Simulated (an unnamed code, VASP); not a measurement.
# Cross-check of GePtSe3S between VASP and the unnamed code

One calculation is typed for both programs; each brings its own data sets. How far apart do they land? The structure shown is the start of the unnamed-code relaxation below; VASP solves that cell, so the two are compared at the walk's first step.

Method: plane waves, with VASP 6.6.1 beside it; PBE with D3(BJ), in the unnamed code.

## Step 1: The starting structure

The cell holds 6 atoms: 1 Pt, 1 S, 3 Se and 1 Ge. Its edges and angles: a = 3.650 Å, b = 3.650 Å, c = 44.700 Å, α = 90.0°, β = 90.0°, γ = 120.0°. Vacuum lies along c.

## Step 2: unnamed code: relaxation, PBE with D3(BJ)

The unnamed code runs on its PAW soft_1 files.

The two programs are compared at the cell with which this relaxation starts, whose forces are those of its first step.

input.yaml reads:

```yaml
crystal:
  lattice:
    - [3.65, 0.0, 0.0]
    - [-1.825, 3.1609927238, 0.0]
    - [0.0, 0.0, 44.7]
  atoms:
    - { symbol: Pt, position: [0.0, 0.0, 0.4305369128] }
    - { symbol: S, position: [0.3333333333, 0.6666666667, 0.4591722595] }
    - { symbol: Se, position: [0.6666666667, 0.3333333333, 0.401901566] }
    - { symbol: Ge, position: [0.3333333333, 0.6666666667, 0.5627516778] }
    - { symbol: Se, position: [0.6666666667, 0.3333333333, 0.598098434] }
    - { symbol: Se, position: [0.0, 0.0, 0.5274049217] }
  periodic: [true, true, false]
kpoints:
  mp_grid: { grid: [6, 6, 1] }
hamiltonian:
  xc: pbe
  dispersion: d3bj
  pseudopotentials: { kind: paw, paw: { folder: soft_1 } }
scf:
  occupations: { method: fermi_dirac, width: 0.02 }
relax:
  f_tol: 0.01
  max_steps: 100
  cell: {}
output:
  write_density: true
  write_potential: true
  elf: true
  volumetric_format: npy
```

Run with:

```bash
dft run input.yaml --threads 4 --pin off --max-ram 17510MiB --backend cpu --events-out ev --progress --plain --runs-dir out
```

Numbers of over 12 decimals in the logs are rounded to 6 here.

The program printed:

```text
Engine: dft, aarch64-unknown-linux-gnu
Pseudopotentials: kind: paw
Pseudopotential: Pt, paw, valence charge 18, recommended cutoff 420 eV (normal), soft_1/Pt.paw
Pseudopotential: S, paw, valence charge 6, recommended cutoff 420 eV (normal), soft_1/S.paw
Pseudopotential: Se, paw, valence charge 16, recommended cutoff 420 eV (normal), soft_1/Se.paw
Pseudopotential: Ge, paw, valence charge 14, recommended cutoff 420 eV (normal), soft_1/Ge.paw
Functional definition: PBE
  parameter kappa = 0.804
  parameter beta = 0.066725
  exchange = pbe_x(kappa = kappa, mu = beta*pi^2/3)
  correlation = pbe_c(beta = beta)
Crystal: 6 atoms, lattice volume = 515.732 Å³
Basis set: ecut = 420 eV, 9941 PW (Γ), exchange–correlation on 50×50×600 points (8 copies of the dense FFT grid, shifted against one another)
Bands: 52, of which v1, the nominal top of the filled ones, is band 43 counted from 1 (42 counted from 0)
Symmetry: 6 space group operations
Space group: P3m1 (ITA 156), of the structure as read, at distance tolerance 8.0e-5 Å
k-points: 7 of 36 (time reversal used)
Non-local potential: Pt, projectors of the file, l = 0: 3, l = 1: 2, l = 2: 2, l = 3: 1
Non-local potential: S, projectors of the file, l = 0: 2, l = 1: 2, l = 2: 1
Non-local potential: Se, projectors of the file, l = 0: 2, l = 1: 2, l = 2: 3, l = 3: 1
Non-local potential: Ge, projectors of the file, l = 0: 2, l = 1: 2, l = 2: 3, l = 3: 1
PAW form: soft (Blöchl's): semilocal exchange-correlation on the pseudo side does not see the compensation charge
PAW one-centre angular grid: Pt, 590 points (default); XC on 64 Gauss nodes
PAW one-centre angular grid: S, 110 points (default); XC on 64 Gauss nodes
PAW one-centre angular grid: Se, 590 points (default); XC on 64 Gauss nodes
PAW one-centre angular grid: Ge, 590 points (default); XC on 64 Gauss nodes
Initial wavefunctions: pseudopotential atomic-orbital guess
Functional: x = pbe(κ = 0.804, μ = 0.219515), c = pbe(β = 0.066725)
SCF iter   1: F=—  HF=-34133.551231 eV  |F-HF|=—  |Δ(HF+E_count)|=         —  Δρ=3.37e-2  dr2=1.02e1  ethr=3.10e-3  ⟨swp⟩=15.3  Hψ=2121  notcnv=0
preconditioner: auto → LDOS  [insulator: Δε(μ)=0.197 eV  Ē_g=9.310 eV  σ=0.020 eV  W_gap=0.52  n_scr=58 (ndim 8)  ℏωp=10.1 eV  f_vac=0.722  D(μ)=4.56/eV (n_scr^D=16)  ε∞_Penn≈2.2  β→1.0]
SCF iter   2: F=—  HF=-34132.622026 eV  |F-HF|=—  |Δ(HF+E_count)|=   9.29e-1  Δρ=1.79e-2  dr2=1.47e0  ethr=3.10e-3  ⟨swp⟩=4.0  Hψ=933  notcnv=0  defer=22
SCF iter   3: F=—  HF=-34133.737913 eV  |F-HF|=—  |Δ(HF+E_count)|=    1.12e0  Δρ=2.28e-2  dr2=2.16e1  ethr=1.71e-3  ⟨swp⟩=5.7  Hψ=1181  notcnv=0  defer=25  recentre
SCF iter   4: F=—  HF=-34132.403560 eV  |F-HF|=—  |Δ(HF+E_count)|=    1.33e0  Δρ=7.10e-3  dr2=1.71e0  ethr=1.71e-3  ⟨swp⟩=6.0  Hψ=807  notcnv=0  defer=18
SCF iter   5: F=—  HF=-34132.262415 eV  |F-HF|=—  |Δ(HF+E_count)|=   1.41e-1  Δρ=3.31e-3  dr2=6.17e-2  ethr=1.71e-3  ⟨swp⟩=3.9  Hψ=631  notcnv=0  defer=19
SCF iter   6: F=—  HF=-34132.252446 eV  |F-HF|=—  |Δ(HF+E_count)|=   9.97e-3  Δρ=8.55e-4  dr2=3.97e-3  ethr=7.17e-5  ⟨swp⟩=3.4  Hψ=683  notcnv=0  defer=22
SCF iter   7: F=—  HF=-34132.252406 eV  |F-HF|=—  |Δ(HF+E_count)|=   4.02e-5  Δρ=3.15e-4  dr2=9.43e-4  ethr=4.62e-6  ⟨swp⟩=3.3  Hψ=605  notcnv=0  defer=22
SCF iter   8: F=—  HF=-34132.252574 eV  |F-HF|=—  |Δ(HF+E_count)|=   1.68e-4  Δρ=1.55e-4  dr2=4.30e-4  ethr=1.10e-6  ⟨swp⟩=2.0  Hψ=448  notcnv=0  defer=22
SCF iter   9: F=—  HF=-34132.252659 eV  |F-HF|=—  |Δ(HF+E_count)|=   8.51e-5  Δρ=8.44e-5  dr2=3.25e-4  ethr=5.00e-7  ⟨swp⟩=1.9  Hψ=409  notcnv=0  defer=22
SCF iter  10: F=—  HF=-34132.252647 eV  |F-HF|=—  |Δ(HF+E_count)|=   1.20e-5  Δρ=4.72e-5  dr2=1.19e-4  ethr=3.78e-7  ⟨swp⟩=1.9  Hψ=381  notcnv=0  defer=22
[...]
SCF 1 converged in 15 iterations: F = -34132.252620 eV  dr2 = 3.73e-8
  greatest PAW one-centre occupation: 1.000 electrons in one spin orbital (limit 2), on the Pt atom at site 0 (counted from 0), in its partial waves of l = 0
[...]
SCF 6 converged in 9 iterations: F = -34132.376945 eV  dr2 = 9.16e-9
relax step   6: F+E_penalty+E_count = -34132.37694531 eV  Δ(F+E_penalty+E_count) = -2.191e-5 eV  max|allowed force component| = 4.010e-3 eV/Å  Δτ_max = 0.0028 Å  P = +0.024 N/m  Ω = 505.780 Å³  energy of the carried Pulay correction = +4.895e-4 eV  fix = [c, alpha, beta]  reactions: c +0.000 N/m  (9 SCF iters, dr2 threshold 1.77e-8 eV, accepted)
Initial wavefunctions: pseudopotential atomic-orbital guess (no wavefunctions were taken with the density)
[...]
SCF iter   1: F=—  HF=-34132.376433 eV  |F-HF|=—  |Δ(HF+E_count)|=         —  Δρ=1.51e-5  dr2=2.45e-7  ethr=1.40e-6  ⟨swp⟩=6.7  Hψ=3564  notcnv=0
eigensolver tolerance schedule: the retry pair's looser diagonalisation over-reported the residual by 4908.26 of it (diagonalisation noise at an unbounded share of the residual, at the tolerance the schedule requests for it); recorded, not acted on — ethr = c·dr2/N_el stays at c = 1.0e-1
preconditioner: auto → LDOS  [metal: Δε(μ)=0.026 eV  Ē_g=9.587 eV  σ=0.020 eV  W_gap=0.30  n_scr=58 (ndim 8)  ℏωp=10.2 eV  f_vac=0.733  D(μ)=5.07/eV (n_scr^D=18)  β→1.0]
SCF iter   2: F=—  HF=-34132.376424 eV  |F-HF|=—  |Δ(HF+E_count)|=   8.74e-6  Δρ=5.13e-6  dr2=1.82e-7  ethr=2.85e-10  ⟨swp⟩=6.0  Hψ=1262  notcnv=0
SCF iter   3: F=—  HF=-34132.376424 eV  |F-HF|=—  |Δ(HF+E_count)|=   3.68e-8  Δρ=3.71e-6  dr2=1.46e-7  ethr=2.12e-10  ⟨swp⟩=3.0  Hψ=697  notcnv=0
SCF iter   4: F=—  HF=-34132.376424 eV  |F-HF|=—  |Δ(HF+E_count)|=   2.14e-8  Δρ=1.41e-6  dr2=1.96e-8  ethr=1.70e-10  ⟨swp⟩=2.9  Hψ=536  notcnv=0
SCF iter   5: F=—  HF=-34132.376424 eV  |F-HF|=—  |Δ(HF+E_count)|=   1.77e-9  Δρ=4.71e-7  dr2=6.75e-9  ethr=2.28e-11  ⟨swp⟩=3.0  Hψ=620  notcnv=0
SCF iter   6: F=—  HF=-34132.376424 eV  |F-HF|=—  |Δ(HF+E_count)|=  6.48e-10  Δρ=2.57e-7  dr2=2.61e-9  ethr=7.85e-12  ⟨swp⟩=2.3  Hψ=440  notcnv=0
SCF iter   7: F=—  HF=-34132.376424 eV  |F-HF|=—  |Δ(HF+E_count)|=  6.11e-10  Δρ=1.57e-7  dr2=1.25e-9  ethr=3.04e-12  ⟨swp⟩=1.7  Hψ=429  notcnv=0
SCF iter   8: F=—  HF=-34132.376424 eV  |F-HF|=—  |Δ(HF+E_count)|=  6.84e-10  Δρ=1.04e-7  dr2=6.17e-10  ethr=1.45e-12  ⟨swp⟩=1.9  Hψ=399  notcnv=0
SCF iter   9: F=—  HF=-34132.376424 eV  |F-HF|=—  |Δ(HF+E_count)|=  5.82e-10  Δρ=5.60e-8  dr2=1.40e-10  ethr=1.00e-12  ⟨swp⟩=1.3  Hψ=366  notcnv=0
SCF iter  10: F=-34132.376424 eV  HF=-34132.376424 eV  |F-HF|=8.73e-11  |Δ(HF+E_count)|=  2.91e-10  Δρ=2.67e-8  dr2=1.08e-11  ethr=1.00e-12  ⟨swp⟩=12.4  Hψ=2517  notcnv=0
SCF 7 converged in 10 iterations: F = -34132.376424 eV  dr2 = 1.08e-11
relax step   7: F+E_penalty+E_count = -34132.37642439 eV  Δ(F+E_penalty+E_count) = +5.209e-4 eV  max|allowed force component| = 4.132e-3 eV/Å  Δτ_max = 0.0000 Å  P = +0.026 N/m  Ω = 505.780 Å³  fix = [c, alpha, beta]  reactions: c +0.000 N/m  stress off target by 2.64e-2 N/m on what of the cell is left free  SCF on the basis re-selected at this cell (its energy is not comparable with the rows above)  (10 SCF iters)
basis re-selected at this cell: Δ(F+E_penalty+E_count) = +5.209e-4 eV, ΔP = +0.002 N/m vs the last step (what re-selecting the basis moved, of the pressure what is left beyond the Pulay correction that the steps carried, after the strain that the cell walked since its last selection, with what the two solves' SCF thresholds leave and, on support functions, any second-order correction that the steps lacked; it is no m [...]
SCF converged after 10 iterations
Free energy (F): -34132.376424 eV
Harris-Foulkes:  -34132.376424 eV  (|F-HF|=8.73e-11)
Internal energy: -34132.370467 eV  (E = F + TS)
E sigma→0 (E₀):  -34132.373446 eV
Entropy (-TS):   -0.005957 eV (-0.993 meV/atom)
Fermi energy:    -5.329822 eV
--- Per-component energies (eV) ---
  E_band       = -2853.385929
  E_kinetic    = 1125.069313
  E_local      = -458541.520257  (includes V_loc(G=0)·N_el)
  E_nonlocal   = -605.249499
  E_hartree    = 228522.413971
  E_xc         = -646.988272
  E_vxc        = -688.883601  (∫ρ·V_xc dr)
  E_paw        = -18498.297552  (= ΣΔE_a)
  E_vpaw       = -1187.629491  (= ΣTr[D̂ρ^β])
  E_aug_tail   = 0.000021  (compensation charges beyond the density's cutoff)
  E_ewald      = 214514.170842
  E_disp       = -1.969034  (pairwise vdW)
  E_smearing   = -0.005957  (= −TS)
  E_closure    = -0.000000  (closes the sum)
  Σ components = -34132.376424   (vs F -34132.376424, Δ=0.00e0)
--- Forces (eV/Å), atoms counted from 1 ---
  atom   1  Pt     0.00000000     0.00000000     0.00074651
  atom   2  S      0.00000000     0.00000000    -0.00150330
  atom   3  Se     0.00000000    -0.00000000     0.00085535
  atom   4  Ge     0.00000000    -0.00000000     0.00362984
  atom   5  Se     0.00000000    -0.00000000     0.00040422
  atom   6  Se     0.00000000     0.00000000    -0.00413230
  max |Σ_I F_I| component: 3.21e-7 eV/Å
--- 2D stress c σ (N/m, compression-positive) ---
        0.026367      -0.000000      -0.000000
       -0.000000       0.026367       0.000000
       -0.000000       0.000000       0.000000
  P = ½ c Tr σ = 0.0264 N/m
--- Band table (eV; the first three rows and the last of 7) ---
  k-point 0: bands = [... 39 lower, -5.9000, -5.9000, -5.4803, -5.4803, -3.8841, -2.8471, -2.8471, -2.1184, ... 5 higher]
  k-point 1: bands = [... 39 lower, -6.3312, -6.0633, -5.5037, -5.3535, -4.0988, -3.4160, -3.1811, -1.4610, ... 5 higher]
  k-point 2: bands = [... 39 lower, -6.7674, -6.6322, -6.1879, -5.6718, -4.7403, -3.8966, -3.2395, -1.1695, ... 5 higher]
  k-point 6: bands = [... 39 lower, -6.9479, -6.7223, -6.5393, -6.4473, -4.4653, -3.8520, -3.7835, -0.3384, ... 5 higher]
  the weakly bound empty levels are not read free of the cell's end (no_gap_told)
--- Relaxed structure (6 steps of the walk, 6 accepted, 1 SCFs on fresh bases) ---
  F+E_penalty+E_count = -34132.37642439 eV   max|allowed force component| = 4.132e-3 eV/Å   (the final SCF, on the basis selected at the relaxed cell)
  cell:  # Å, volume = 505.7800 Å³
    - [3.614613, 0, 0]
    - [-1.807306, 3.130346, 0]
    - [0, 0, 44.7]
  atoms:
    - { symbol: Pt, position: [0, 0, 0.435439] }
    - { symbol: S, position: [0.333333, 0.666667, 0.462665] }
    - { symbol: Se, position: [0.666667, 0.333333, 0.405033] }
    - { symbol: Ge, position: [0.333333, 0.666667, 0.558941] }
    - { symbol: Se, position: [0.666667, 0.333333, 0.592697] }
    - { symbol: Se, position: [0, 0, 0.525089] }
```

The job ended after 37 s (4 threads of Arm Neoverse V2, shared host; peak memory 1 GiB).

Reading the cycles: dr2 is the Hartree energy of the density residual (eV), the measure of convergence; HF is the Harris–Foulkes estimate of the energy, which meets the free energy F at convergence.

## Step 3: VASP: single point, PBE with D3(BJ), start cell

The same cell, functional, mesh and smearing now go to VASP, with its own data sets.

Lines of VASP's logs that name or quote its potential files are left out.

INCAR reads:

```
SYSTEM = GePtSe3S
PREC = Accurate
ENCUT = 410
EDIFF = 1E-06
NELM = 120
ISMEAR = -1
SIGMA = 0.02
LREAL = .FALSE.
ALGO = Normal
GGA = PE
IVDW = 12
NBANDS = 30
LASPH = .TRUE.
LORBIT = 11
LWAVE = .FALSE.
LCHARG = .FALSE.
ISIF = 2
LDIPOL = .TRUE.
IDIPOL = 3
DIPOL = 0.5 0.5 0.496
LVHAR = .TRUE.
GGA_COMPAT = .FALSE.
NELMDL = -8
KPAR = 2
```

POSCAR reads:

```
GePtSe3S
1.0
    3.6500000000      0.0000000000      0.0000000000
   -1.8250000000      3.1609930000      0.0000000000
    0.0000000000      0.0000000000     44.7000000000
Pt S Se Ge
1 1 3 1
Direct
    0.0000000000      0.0000000000      0.4305369128
    0.3333333333      0.6666666667      0.4591722595
    0.6666666667      0.3333333333      0.4019015660
    0.6666666667      0.3333333333      0.5980984340
    0.0000000000      0.0000000000      0.5274049217
    0.3333333333      0.6666666667      0.5627516779
```

KPOINTS reads:

```
Automatic mesh
0
Gamma
6 6 1
0 0 0
```

The projector-augmented-wave data sets are Pt, S, Se and Ge_d (PBE family, release 64).

Run with:

```bash
mpirun -np 2 vasp_std
```

The program printed:

```text
[banner, memory and clock lines left out]
running    2 mpi-ranks, on    1 nodes
 distrk:  each k-point on    1 cores,    2 groups
 distr:  one band on    1 cores,    1 groups

 POSCAR found type information on POSCAR PtS SeGe
 POSCAR found :  4 types and       6 ions
 LDA part: xc-table for (Slater+PW92), standard interpolation
 POSCAR, INCAR and KPOINTS ok, starting setup
 FFT: planning ... GRIDC
 FFT: planning ... GRID_SOFT
 FFT: planning ... GRID
 WAVECAR not read
 entering main loop
       N       E                     dE             d eps       ncg     rms          rms(c)
DAV:   1     0.374036911767E+03    0.37404E+03   -0.16536E+04   476   0.119E+03
DAV:   2     0.268954900919E+02   -0.34714E+03   -0.33514E+03   560   0.251E+02
DAV:   3    -0.259816208588E+02   -0.52877E+02   -0.51941E+02   556   0.117E+02
DAV:   4    -0.278835156744E+02   -0.19019E+01   -0.18484E+01   530   0.278E+01
DAV:   5    -0.279544858498E+02   -0.70970E-01   -0.70825E-01   604   0.504E+00
DAV:   6    -0.279559463766E+02   -0.14605E-02   -0.14597E-02   572   0.657E-01
DAV:   7    -0.279560201215E+02   -0.73745E-04   -0.73737E-04   628   0.133E-01
DAV:   8    -0.279560231637E+02   -0.30423E-05   -0.30423E-05   570   0.245E-02    0.150E+01
DAV:   9    -0.273165609328E+02    0.63946E+00   -0.11961E+01   462   0.227E+01    0.151E+01
DAV:  10    -0.272512346877E+02    0.65326E-01   -0.10042E+01   534   0.148E+01    0.588E+00
DAV:  11    -0.405151908466E+02   -0.13264E+02   -0.66902E+01   664   0.285E+01    0.280E+01
DAV:  12    -0.276219485754E+02    0.12893E+02   -0.28283E+00   494   0.128E+01    0.476E+00
DAV:  13    -0.266635215749E+02    0.95843E+00   -0.57816E+00   540   0.100E+01    0.334E+00
DAV:  14    -0.266768200561E+02   -0.13298E-01   -0.93030E-01   498   0.428E+00    0.244E+00
[...]
DAV:  49    -0.266090798743E+02   -0.28668E-04   -0.11028E-05   484   0.154E-02    0.106E-01
DAV:  50    -0.266090913765E+02   -0.11502E-04   -0.55401E-07   318   0.459E-03    0.107E-01
DAV:  51    -0.266092275407E+02   -0.13616E-03   -0.11564E-05   500   0.350E-02    0.100E-01
DAV:  52    -0.266088045116E+02    0.42303E-03   -0.10466E-04   546   0.109E-01    0.950E-02
DAV:  53    -0.266084277100E+02    0.37680E-03   -0.16560E-04   584   0.121E-01    0.757E-02
DAV:  54    -0.266080101741E+02    0.41754E-03   -0.57910E-04   578   0.253E-01    0.415E-02
DAV:  55    -0.266080249040E+02   -0.14730E-04   -0.22039E-04   492   0.572E-02    0.375E-02
DAV:  56    -0.266080247103E+02    0.19365E-06   -0.78606E-06   520   0.139E-02
   1 F= -.28468682E+02 E0= -.28466121E+02  d E =-.512225E-02
```

[end of part 1 of 2]

[Lines on the potential files, build, host, timing and source positions are cut from VASP's logs without a mark.]

[Logs are printed without paths, hosts, clocks, repeated set-up lines and the standing remarks that a program may print on its own settings, such as how far it seeks lower states.]

[Hosts, paths, dates, database ids (printed as entryN), source tags and the programs' standing remarks are cut or masked in the printed files.]

[VASP runs that did not converge can be left out without a line of their own.]
